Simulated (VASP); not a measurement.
Calculation: SCAN meta-GGA, VASP's PBE PAW potentials (set 64) (plane waves; VASP).

The input files of a VASP run:

### POSCAR
```
EuO
1
    0.0000000000     2.4049038916     2.4049038916
    2.4049038916     0.0000000000     2.4049038916
    2.4049038916     2.4049038916     0.0000000000
Eu O
1 1
Direct
  0.0000000000   0.0000000000   0.0000000000
  0.5000000000   0.5000000000   0.5000000000
```

**INCAR**
```
ALGO = Normal
EDIFF = 1E-7
ENCUT = 520
ISIF = 2
ISMEAR = 0
LASPH = .True.
LCHARG = .False.
LMAXMIX = 6
LMIXTAU = .True.
LREAL = .False.
LWAVE = .False.
METAGGA = SCAN
NELM = 100
PREC = Accurate
SIGMA = 0.05
SYSTEM = EuO
```

### KPOINTS
```
Automatic mesh
0
G
  9 9 9
0 0 0
```

POTCAR, in this order: Eu_2 O (PBE.64 set). Program: vasp_std.

The 4f electrons are frozen in the core of the lanthanide potential, so 4f levels, which can set the real gap, and their magnetism are missing. With this potential and SCAN, the equilibrium cell of EuO also comes out too small, so the pressure at a given volume is well below that of the real crystal.

Question: What does the run give for the energy per atom (σ→0), pressure?

Answer: 
```
Quantity                        Result
---------------------  ---------------
energy per atom (σ→0)  -27718 meV/atom
pressure                      9.53 GPa
```

**OSZICAR**
```
...
DAV:  18    -0.554359759533E+02    0.30021E-04   -0.18980E-05  1095   0.470E-02    0.103E-02
DAV:  19    -0.554359699386E+02    0.60147E-05   -0.96560E-07   871   0.156E-02    0.650E-03
DAV:  20    -0.554359752582E+02   -0.53196E-05   -0.33240E-06  1097   0.194E-02    0.242E-03
DAV:  21    -0.554359722578E+02    0.30004E-05   -0.28518E-07   797   0.594E-03    0.491E-04
DAV:  22    -0.554359715776E+02    0.68018E-06   -0.44748E-08   483   0.370E-03    0.609E-04
DAV:  23    -0.554359712705E+02    0.30706E-06   -0.11512E-08   421   0.225E-03    0.288E-04
DAV:  24    -0.554359711945E+02    0.76053E-07   -0.86231E-09   412   0.135E-03
   1 F= -.55435971E+02 E0= -.55435971E+02  d E =-.517623E-18
```

The compound is EuO in the rock salt structure. This cell is one point of a volume scan, at 0.94 of the reference volume.
